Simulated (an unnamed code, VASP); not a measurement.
# GaP in two plane-wave programs

Aim: how closely do two programs agree when they are given the same cell, functional and k mesh? The cell is generated by rule, not measured, and may not be a known phase. The cell is taken from a series of runs on this material, whose earlier steps may have relaxed, scaled, displaced or heated it; both programs get it as it stands.

Calculated with the unnamed code; plane waves, with VASP 6.6.1 beside it; PBEsol.

The structure was built from a prototype and need not be the compound's stable phase.

## Step 1: The starting structure

The structure is cubic, space group Fm-3m (No. 225). The conventional cell has a = 5.090 Å, b = 5.090 Å, c = 5.090 Å, α = 90.00°, β = 90.00°, γ = 90.00°. Nearest to Ga lie 6 P at 2.54 Å. Nearest to P lie 6 Ga at 2.54 Å. Farther neighbours are not listed.

As a file:

```cif
data_structure
_symmetry_space_group_name_H-M 'Fm-3m'
_symmetry_Int_Tables_number 225
_cell_length_a 5.0898
_cell_length_b 5.0898
_cell_length_c 5.0898
_cell_angle_alpha 90.000
_cell_angle_beta 90.000
_cell_angle_gamma 90.000
_cell_volume 131.86
loop_
_atom_site_label
_atom_site_type_symbol
_atom_site_symmetry_multiplicity
_atom_site_Wyckoff_symbol
_atom_site_fract_x
_atom_site_fract_y
_atom_site_fract_z
_atom_site_occupancy
Ga1 Ga 4 a 0.00000 0.00000 0.00000 1
P1 P 4 b 0.50000 0.00000 0.00000 1
```

## Step 2: unnamed code: relaxation of cell and atoms, PBEsol

The unnamed code runs on its default PAW (the set named soft_2) files.

The relaxed volume is the usual yardstick between codes: in a stiff, nearly cubic crystal its relative difference is about their pressure difference at one cell divided by the bulk modulus.

input.yaml reads:

```yaml
crystal:
  lattice:
    - [0.0, 2.544912232, 2.544912232]
    - [2.544912232, 0.0, 2.544912232]
    - [2.544912232, 2.544912232, 0.0]
  atoms:
    - { symbol: Ga, position: [0.0, 0.0, 0.0] }
    - { symbol: P, position: [0.5, 0.5, 0.5] }
kpoints:
  mp_grid: { grid: [12, 12, 12] }
hamiltonian:
  xc: pbesol
scf:
  occupations: { method: methfessel_paxton, width: 0.15 }
output:
  forces: true
  stress: true
  eigenvalues: true
relax:
  adjacent_minimum: "off"
  f_tol: 0.001
  max_steps: 60
  cell: { stress_tol: 0.01 }
```

The run is started by

```bash
> dft run input.yaml --threads 4 --pin off --max-ram 7168MiB --backend cpu --events-out ev --progress --plain --runs-dir out
```

Numbers of over 12 decimals in the logs are rounded to 6 here.

What it wrote:

```text
Engine: dft, aarch64-unknown-linux-gnu
Pseudopotentials: kind: paw
Pseudopotential: Ga, paw, valence charge 13, recommended cutoff 420 eV (normal), Ga.paw
Pseudopotential: P, paw, valence charge 5, recommended cutoff 420 eV (normal), P.paw
Functional definition: PBEsol
  exchange = pbesol_x
  correlation = pbesol_c
Crystal: 2 atoms, lattice volume = 32.965 Å³
Basis set: ecut = 420 eV, 645 PW (Γ), exchange–correlation on 50×50×50 points (8 copies of the dense FFT grid, shifted against one another)
Bands: 13, of which v1, the nominal top of the filled ones, is band 9 counted from 1 (8 counted from 0)
Symmetry: 48 space group operations
Space group: Fm-3m (ITA 225), of the structure as read, at distance tolerance 3.2e-5 Å
k-points: 72 of 1728
Non-local potential: Ga, projectors of the file, l = 0: 2, l = 1: 2, l = 2: 3, l = 3: 1
Non-local potential: P, projectors of the file, l = 0: 2, l = 1: 2, l = 2: 2
PAW form: soft (Blöchl's): semilocal exchange-correlation on the pseudo side does not see the compensation charge
PAW frozen core: Ga, regenerated for the run's functional, and the local potential with it (the file was generated under x = pbe(κ = 0.804, μ = 0.219515), c = pbe(β = 0.066725))
PAW frozen core: P, regenerated for the run's functional, and the local potential with it (the file was generated under x = pbe(κ = 0.804, μ = 0.219515), c = pbe(β = 0.066725))
PAW one-centre angular grid: Ga, 590 points (default); XC on 64 Gauss nodes
PAW one-centre angular grid: P, 110 points (default); XC on 64 Gauss nodes
Initial density: superposition of atomic densities (neutral atoms: chi_scale 0, normalization atom), corrected by the library's trained network
Initial wavefunctions: pseudopotential atomic-orbital guess
Functional: x = pbesol(κ = 0.804, μ = 0.123457), c = pbesol(β = 0.046)
SCF iter   1: F=—  HF=-4483.376002 eV  |F-HF|=—  |Δ(HF+E_count)|=         —  Δρ=6.82e-3  dr2=1.85e-2  ethr=1.77e-3  ⟨swp⟩=5.4  Hψ=5688  notcnv=0
preconditioner: auto → none  [metal: Δε(μ)=0.075 eV  Ē_g=15.708 eV  σ=0.150 eV  W_gap=0.38  n_scr=8 (ndim 8)  ℏωp=27.4 eV  f_vac=0.000  D(μ)=1.16/eV (n_scr^D=14)  sad-step TF]
SCF iter   2: F=—  HF=-4483.370912 eV  |F-HF|=—  |Δ(HF+E_count)|=   5.09e-3  S|Δr|=    0.00e0  Δρ=4.12e-3  dr2=5.90e-3  ethr=1.03e-4  ⟨swp⟩=1.1  Hψ=1518  notcnv=0
SCF iter   3: F=—  HF=-4483.369879 eV  |F-HF|=—  |Δ(HF+E_count)|=   1.03e-3  S|Δr|=    0.00e0  Δρ=2.19e-3  dr2=9.16e-4  ethr=3.28e-5  ⟨swp⟩=2.0  Hψ=1582  notcnv=0
SCF iter   4: F=—  HF=-4483.369196 eV  |F-HF|=—  |Δ(HF+E_count)|=   6.83e-4  S|Δr|=    0.00e0  Δρ=7.24e-4  dr2=6.50e-5  ethr=5.09e-6  ⟨swp⟩=2.1  Hψ=1463  notcnv=0
SCF iter   5: F=—  HF=-4483.369170 eV  |F-HF|=—  |Δ(HF+E_count)|=   2.60e-5  S|Δr|=    0.00e0  Δρ=2.96e-4  dr2=1.59e-5  ethr=3.61e-7  ⟨swp⟩=2.0  Hψ=1572  notcnv=0
SCF iter   6: F=—  HF=-4483.369162 eV  |F-HF|=—  |Δ(HF+E_count)|=   7.98e-6  S|Δr|=    0.00e0  Δρ=1.26e-4  dr2=2.61e-6  ethr=8.82e-8  ⟨swp⟩=2.0  Hψ=1318  notcnv=0
SCF iter   7: F=-4483.369160 eV  HF=-4483.369161 eV  |F-HF|=9.45e-8  |Δ(HF+E_count)|=   1.48e-6  S|Δr|=    0.00e0  Δρ=2.05e-5  dr2=6.87e-8  ethr=5.56e-10  ⟨swp⟩=5.8  Hψ=5339  notcnv=0
SCF 1 converged in 7 iterations: F = -4483.369160 eV  dr2 = 6.87e-8
  greatest PAW one-centre occupation: 0.994 electrons in one spin orbital (limit 2), on the Ga atom at site 0 (counted from 0), in its partial waves of l = 2
relax step   1: F+E_penalty+E_count = -4483.36916043 eV  Δ(F+E_penalty+E_count) = +0.000e0 eV  max|allowed force component| = 2.120e-30 eV/Å  Δτ_max = 0.0000 Å  P = -0.002 GPa  Ω = 32.965 Å³  (7 SCF iters, dr2 threshold 1.00e-7 eV, accepted)
Initial density: handed on by an earlier stage of this run
Initial wavefunctions: pseudopotential atomic-orbital guess (no wavefunctions were taken with the density)
iter 1 solved again at ethr=9.49e-7 eV; its pass at ethr=3.10e-3 eV (dr2=1.71e-4 eV) is discarded
SCF iter   1: F=—  HF=-4483.369162 eV  |F-HF|=—  |Δ(HF+E_count)|=         —  Δρ=2.22e-5  dr2=7.88e-8  ethr=9.49e-7  ⟨swp⟩=2.5  Hψ=7944  notcnv=0
eigensolver tolerance schedule: the retry pair's looser diagonalisation over-reported the residual by 2166.48 of it (diagonalisation noise at 1.97 of the residual, at the tolerance the schedule requests for it); recorded, not acted on — ethr = c·dr2/N_el stays at c = 1.0e-1
preconditioner: auto → none  [metal: Δε(μ)=0.016 eV  Ē_g=15.699 eV  σ=0.150 eV  W_gap=0.09  n_scr=8 (ndim 8)  ℏωp=27.4 eV  f_vac=0.000  D(μ)=1.32/eV (n_scr^D=14)]
SCF iter   2: F=—  HF=-4483.369160 eV  |F-HF|=—  |Δ(HF+E_count)|=   1.92e-6  S|Δr|=    0.00e0  Δρ=3.27e-6  dr2=5.77e-9  ethr=4.38e-10  ⟨swp⟩=2.6  Hψ=1671  notcnv=0
SCF iter   3: F=—  HF=-4483.369160 eV  |F-HF|=—  |Δ(HF+E_count)|=   6.29e-9  S|Δr|=    0.00e0  Δρ=2.43e-6  dr2=8.67e-10  ethr=3.20e-11  ⟨swp⟩=2.0  Hψ=1589  notcnv=0
SCF iter   4: F=—  HF=-4483.369160 eV  |F-HF|=—  |Δ(HF+E_count)|=  1.91e-11  S|Δr|=    0.00e0  Δρ=6.99e-7  dr2=7.71e-11  ethr=4.82e-12  ⟨swp⟩=1.0  Hψ=938  notcnv=0
SCF iter   5: F=—  HF=-4483.369160 eV  |F-HF|=—  |Δ(HF+E_count)|=  3.64e-12  S|Δr|=    0.00e0  Δρ=1.03e-7  dr2=1.29e-12  ethr=4.28e-13 (applied; sched 1.00e-12)  ⟨swp⟩=2.2  Hψ=1222  notcnv=0
SCF iter   6: F=-4483.369160 eV  HF=-4483.369160 eV  |F-HF|=0.00e0  |Δ(HF+E_count)|=  1.82e-12  S|Δr|=    0.00e0  Δρ=1.91e-8  dr2=7.25e-14  ethr=1.00e-12  ⟨swp⟩=6.2  Hψ=4324  notcnv=0
SCF 2 converged in 6 iterations: F = -4483.369160 eV  dr2 = 7.25e-14
relax step   2: F+E_penalty+E_count = -4483.36916049 eV  Δ(F+E_penalty+E_count) = -5.748e-8 eV  max|allowed force component| = 2.424e-30 eV/Å  Δτ_max = 0.0000 Å  P = -0.002 GPa  Ω = 32.965 Å³  stress off target by 1.77e-3 GPa  SCF on the basis re-selected at this cell (its energy is not comparable with the rows above)  (6 SCF iters)
basis re-selected at this cell: Δ(F+E_penalty+E_count) = -5.748e-8 eV, ΔP = +0.000 GPa vs the last step (what re-selecting the basis moved, of the pressure what is left beyond the Pulay correction that the steps carried, after the strain that the cell walked since its last selection, with what the two solves' SCF thresholds leave and, on support functions, any second-order correction that the steps lacked; it is no m [...]
SCF converged after 6 iterations
Stability not checked: this state was not tested for a lower state beside it, because cold or Methfessel-Paxton smearing, or corrected tetrahedra, fill the levels in a way that the test cannot read (fill_not_monotonic; see scf.lower_state_search)
Free energy (F): -4483.369160 eV
Harris-Foulkes:  -4483.369160 eV  (|F-HF|=0.00e0)
Internal energy: -4483.368406 eV  (E = F + TS)
E sigma→0 (E₀):  -4483.368972 eV
Entropy (-TS):   -0.000754 eV (-0.377 meV/atom)
Fermi energy:    9.719395 eV
--- Per-component energies (eV) ---
  E_band       = -13.062136
  E_kinetic    = 186.171196
  E_local      = -1955.659906  (includes V_loc(G=0)·N_el)
  E_nonlocal   = 459.983593
  E_hartree    = 917.278158
  E_xc         = -129.961378
  E_vxc        = -119.394014  (∫ρ·V_xc dr)
  E_paw        = -2503.503858  (= ΣΔE_a)
  E_vpaw       = -418.719206  (= ΣTr[D̂ρ^β])
  E_aug_tail   = -0.000102  (compensation charges beyond the density's cutoff)
  E_ewald      = -1458.585183
  E_core_change = 0.909074  (= ΣΔE_core)
  E_smearing   = -0.000754  (= −TS)
  E_closure    = 0.000000  (closes the sum)
  Σ components = -4483.369160   (vs F -4483.369160, Δ=0.00e0)
--- Forces (eV/Å), atoms counted from 1 ---
  atom   1  Ga    -0.00000000     0.00000000    -0.00000000
  atom   2  P      0.00000000     0.00000000     0.00000000
  max |Σ_I F_I| component: 4.09e-30 eV/Å
--- Stress (GPa, compression-positive) ---
       -0.001774      -0.000000       0.000000
        0.000000      -0.001774       0.000000
        0.000000       0.000000      -0.001774
  P = ⅓ Tr σ = -0.0018 GPa (-0.018 kbar)
--- Band table (eV; the first three rows and the last of 72) ---
  k-point 0: bands = [... 5 lower, -3.7837, 9.7648, 9.7648, 9.7648, 11.5913, 16.7525, 16.7525, 16.7525]
  k-point 1: bands = [... 5 lower, -3.6753, 8.7279, 9.7525, 9.7525, 12.3575, 16.4517, 16.7876, 16.7876]
  k-point 2: bands = [... 5 lower, -3.3515, 7.0406, 9.7339, 9.7339, 13.1168, 15.7806, 15.7806, 16.1197]
  k-point 71: bands = [... 5 lower, 0.5995, 3.9034, 4.8852, 4.8852, 12.4768, 14.4153, 17.2041, 17.2041]
--- Relaxed structure (1 steps of the walk, 1 accepted, 1 SCFs on fresh bases) ---
  F+E_penalty+E_count = -4483.36916049 eV   max|allowed force component| = 2.424e-30 eV/Å   (the final SCF, on the basis selected at the relaxed cell)
  cell:  # Å, volume = 32.9646 Å³
    - [0.0, 2.544912232, 2.544912232]
    - [2.544912232, 0.0, 2.544912232]
    - [2.544912232, 2.544912232, 0.0]
  atoms:
    - { symbol: Ga, position: [0.0, 0.0, 0.0] }
    - { symbol: P, position: [0.5, 0.5, 0.5] }
```

Elapsed: 1.3 s, on 4 threads of Arm Neoverse V2, shared host; peak memory 0.33 GiB.

## Step 3: VASP: relaxation of cell and atoms, PBEsol

The same cell, functional, mesh and smearing now go to VASP, with its own data sets.

Lines of VASP's logs that name or quote its potential files are left out.

INCAR reads:

```
SYSTEM = GaP
PREC = Accurate
ENCUT = 500
EDIFF = 1E-07
NELM = 120
ISMEAR = 1
SIGMA = 0.15
LREAL = .FALSE.
ALGO = Normal
GGA = PS
NBANDS = 15
LORBIT = 11
LWAVE = .FALSE.
LCHARG = .FALSE.
ISIF = 3
IBRION = 2
NSW = 80
EDIFFG = -0.005
LASPH = .TRUE.
GGA_COMPAT = .FALSE.
NELMIN = 4
KPAR = 2
```

POSCAR reads:

```
GaP
1.0
    0.0000000000      2.5449120000      2.5449120000
    2.5449120000      0.0000000000      2.5449120000
    2.5449120000      2.5449120000      0.0000000000
Ga P
1 1
Direct
    0.0000000000      0.0000000000      0.0000000000
    0.5000000000      0.5000000000      0.5000000000
```

KPOINTS reads:

```
Automatic mesh
0
Gamma
12 12 12
0 0 0
```

The projector-augmented-wave data sets are Ga_d and P (PBE family, release 64).

The run is started by

```bash
> mpirun -np 2 vasp_std
```

What it wrote:

```text
[banner, memory and clock lines left out]
running    2 mpi-ranks, on    1 nodes
 distrk:  each k-point on    1 cores,    2 groups
 distr:  one band on    1 cores,    1 groups

 POSCAR found type information on POSCAR GaP
 POSCAR found :  2 types and       2 ions
|                                                                             |
|               ----> ADVICE to this user running VASP <----                  |
|                                                                             |
|     You enforced a specific xc type in the INCAR file but a different       |
|     [... a line on the potential file left out ...]
|     I HOPE YOU KNOW WHAT YOU ARE DOING!                                     |
|                                                                             |

 LDA part: xc-table for (Slater+PW92), standard interpolation
 POSCAR, INCAR and KPOINTS ok, starting setup
 FFT: planning ... GRIDC
 FFT: planning ... GRID_SOFT
 FFT: planning ... GRID
 WAVECAR not read
 entering main loop
       N       E                     dE             d eps       ncg     rms          rms(c)
DAV:   1     0.724478838339E+02    0.72448E+02   -0.89687E+03  2328   0.182E+03
DAV:   2    -0.436261062896E+01   -0.76810E+02   -0.73556E+02  2391   0.310E+02
DAV:   3    -0.932849801170E+01   -0.49659E+01   -0.48850E+01  2776   0.624E+01
DAV:   4    -0.939427296245E+01   -0.65775E-01   -0.65749E-01  2556   0.741E+00
DAV:   5    -0.939546610431E+01   -0.11931E-02   -0.11929E-02  2879   0.906E-01    0.374E+00
DAV:   6    -0.923937676083E+01    0.15609E+00   -0.31401E-01  3102   0.126E+01    0.227E+00
DAV:   7    -0.923140983334E+01    0.79669E-02   -0.31612E-02  3006   0.134E+00    0.105E+00
DAV:   8    -0.922930237590E+01    0.21075E-02   -0.28593E-03  2940   0.702E-01    0.660E-02
DAV:   9    -0.922927965744E+01    0.22718E-04   -0.19389E-04  2706   0.278E-01    0.449E-02
DAV:  10    -0.922928413336E+01   -0.44759E-05   -0.13860E-05  2847   0.344E-02    0.137E-02
DAV:  11    -0.922928508384E+01   -0.95048E-06   -0.43991E-06  2762   0.392E-02    0.303E-03
DAV:  12    -0.922928500272E+01    0.81114E-07   -0.28274E-07  2574   0.675E-03
   1 F= -.92292850E+01 E0= -.92290360E+01  d E =-.922929E+01
 curvature:   0.00 expect dE= 0.000E+00 dE for cont linesearch  0.000E+00
 trial: gam= 0.00000 g(F)=  0.998E-62 g(S)=  0.206E-04 ort = 0.000E+00 (trialstep = 0.100E+01)
 search vector abs. value=  0.206E-04
 bond charge predicted
       N       E                     dE             d eps       ncg     rms          rms(c)
DAV:   1    -0.922951338387E+01   -0.22830E-03   -0.27994E-03  2622   0.100E+00    0.876E-02
DAV:   2    -0.922934058031E+01    0.17280E-03   -0.28077E-04  2811   0.381E-01    0.404E-02
DAV:   3    -0.922929593777E+01    0.44643E-04   -0.45197E-05  2804   0.133E-01    0.860E-03
DAV:   4    -0.922929185473E+01    0.40830E-05   -0.38534E-06  2669   0.254E-02    0.376E-03
DAV:   5    -0.922929090011E+01    0.95462E-06   -0.50698E-07  2622   0.984E-03    0.595E-04
DAV:   6    -0.922929089419E+01    0.59181E-08   -0.13841E-08  1325   0.174E-03
   2 F= -.92292909E+01 E0= -.92290506E+01  d E =-.589147E-05
 trial-energy change:   -0.000006  1 .order   -0.000007   -0.000021    0.000007
 step:   0.7056(harm=  0.7480)  dis= 0.00000  next Energy=    -9.229292 (dE=-0.694E-05)
 reached required accuracy - stopping structural energy minimisation
```

Hardware: 2 MPI ranks of Intel Xeon Platinum 8375C at 2.90GHz (Ice Lake), shared host.

Parts of OUTCAR (step 3):

```text
ion  position               nearest neighbor table
   1  0.000  0.000  0.000-   2 2.54   2 2.54   2 2.54   2 2.54   2 2.54   2 2.54
   2  0.500  0.500  0.500-   1 2.54   1 2.54   1 2.54   1 2.54   1 2.54   1 2.54

  LATTYP: Found a face centered cubic cell.
 ALAT       =     5.0898240000

 Subroutine GETGRP returns: Found 48 space group operations
 (whereof 48 operations were pure point group operations)

The static configuration has the point symmetry O_h .

 Found     72 irreducible k-points:

   k-points           NKPTS =     72   k-points in BZ     NKDIM =     72   number of bands    NBANDS=     15

   dimension x,y,z NGX =    28 NGY =   28 NGZ =   28
   dimension x,y,z NGXF=    56 NGYF=   56 NGZF=   56

   ENCUT  =  500.0 eV  36.75 Ry    6.06 a.u.   6.56  6.56  6.56*2*pi/ulx,y,z

   NELECT =      18.0000    total number of electrons

 k-points in reciprocal lattice and weights: Automatic mesh
   0.00000000  0.00000000  0.00000000       0.001
   0.08333333  0.00000000  0.00000000       0.005
   0.16666667  0.00000000  0.00000000       0.005
   0.25000000  0.00000000  0.00000000       0.005
   0.33333333  0.00000000  0.00000000       0.005
   0.41666667  0.00000000  0.00000000       0.005
   0.50000000  0.00000000  0.00000000       0.002
   0.08333333  0.08333333  0.00000000       0.003
   0.16666667  0.08333333  0.00000000       0.014
[...]
-0.33333333  0.50000000  0.16666667       0.007
  -0.25000000  0.50000000  0.25000000       0.003

 average (electrostatic) potential at core
       1 -63.1691       2 -81.5356

 E-fermi :   6.7235

 k-point     1 :       0.0000    0.0000    0.0000
  band No.  band energies     occupation
    ...
      5      -7.8449      2.00000
      6      -6.7741      2.00000
      7       6.7694      0.50780
      8       6.7694      0.50780
      9       6.7694      0.50779
     10       8.5846     -0.00000
     11      13.8045      0.00000
     12      13.8045      0.00000
     13      13.8045      0.00000
     14      15.5941      0.00000
    ...

 k-point     2 :       0.0833    0.0000    0.0000
  band No.  band energies     occupation
    ...
      5      -7.8420      2.00000
      6      -6.6657      2.00000
      7       5.7312      2.00000
      8       6.7572      0.63023
      9       6.7572      0.63022
     10       9.3526     -0.00000
     11      13.4908      0.00000
     12      13.8321      0.00000
     13      13.8321      0.00000
     14      14.6192      0.00000
    ...

 k-point     3 :       0.1667    0.0000    0.0000
  band No.  band energies     occupation
    ...
      5      -7.8328      2.00000
      6      -6.3419      2.00000
      7       4.0446      2.00000
      8       6.7384      0.83176
      9       6.7384      0.83175
     10      10.1156      0.00000
     11      12.8037      0.00000
     12      12.8037      0.00000
     13      13.1390      0.00000
     14      14.8735      0.00000
    ...

  Total       -0.0056827     -0.0056827     -0.0056827      0.0000000      0.0000000     -0.0000000
  in kB       -0.2758610     -0.2758610     -0.2758610      0.0000000      0.0000000     -0.0000000
  external PRESSURE =      -0.2758610 kB  Pullay stress =       0.0000000 kB

  energy-cutoff  :      500.00
  volume of cell :       33.00
      direct lattice vectors                 reciprocal lattice vectors
     0.000000000  2.545947513  2.545947513    -0.196390537  0.196390537  0.196390537
     2.545947513  0.000000000  2.545947513     0.196390537 -0.196390537  0.196390537
     2.545947513  2.545947513  0.000000000     0.196390537  0.196390537 -0.196390537

 POSITION                                       TOTAL-FORCE (eV/Angst)
 -----------------------------------------------------------------------------------
      2.54595      5.09190      2.54595         0.000000      0.000000      0.000000
      2.54595      2.54595      2.54595         0.000000     -0.000000     -0.000000
 -----------------------------------------------------------------------------------
    total drift:                                0.000000      0.000000      0.000000

  FREE ENERGIE OF THE ION-ELECTRON SYSTEM (eV)
  ---------------------------------------------------
  free  energy   TOTEN  =        -9.2292908942 eV

  energy  without entropy=       -9.2285698774  energy(sigma->0) =       -9.22905056

 reached required accuracy - stopping structural energy minimisation

 total charge
# of ion       s       p       d       tot
------------------------------------------
    1        0.904   0.693  10.014  11.611
    2        1.067   1.396   0.000   2.463
--------------------------------------------------
tot          1.971   2.089  10.014  14.074

[... 3 further parts left out ...]
```

CONTCAR:

```
GaP
   1.00000000000000
     0.0000000000000000    2.5459475131582261    2.5459475131582261
     2.5459475131582261    0.0000000000000000    2.5459475131582261
     2.5459475131582261    2.5459475131582261    0.0000000000000000
  Ga              P
     1     1
Direct
     1.0000000000000000    0.0000000000000000    1.0000000000000000
     0.5000000000000000    0.5000000000000000    0.5000000000000000
```

## Step 4: Side by side

Known differences besides the potentials themselves: the cutoff is 420 eV in the unnamed code and 500 eV in VASP; the unnamed code makes its cores anew for this functional, VASP keeps those of its PBE data sets; the unnamed code adds a Pulay correction to the stress that steers its cell, VASP none. Total energies have different zeros and are not compared.

Both answers:

```
                                         quantity  unnamed  VASP  difference
                                      volume (Å³)   32.96  33.00     -0.12 %
edge a after relaxation, in the typed setting (Å)   3.599  3.600     -0.04 %
```

## Step 5: What came out

- difference in volume (relaxation of cell and atoms, PBEsol): -0.12 %

What this shows: The difference in volume is -0.12 % (relaxation of cell and atoms, PBEsol), within the 1.2 % picked in this series as the mark of a large difference, as far as the stopping tolerances let one tell. Such differences can come from data sets, numerical settings and the points named under the comparisons, not from the functional's error against experiment.

[Lines on the potential files, build, host, timing and source positions are cut from VASP's logs without a mark.]

[Logs are printed without paths, hosts, clocks, repeated set-up lines and the standing remarks that a program may print on its own settings, such as how far it seeks lower states.]

[Hosts, paths, dates, database ids (printed as entryN), source tags and the programs' standing remarks are cut or masked in the printed files.]

[VASP runs that did not converge can be left out without a line of their own.]
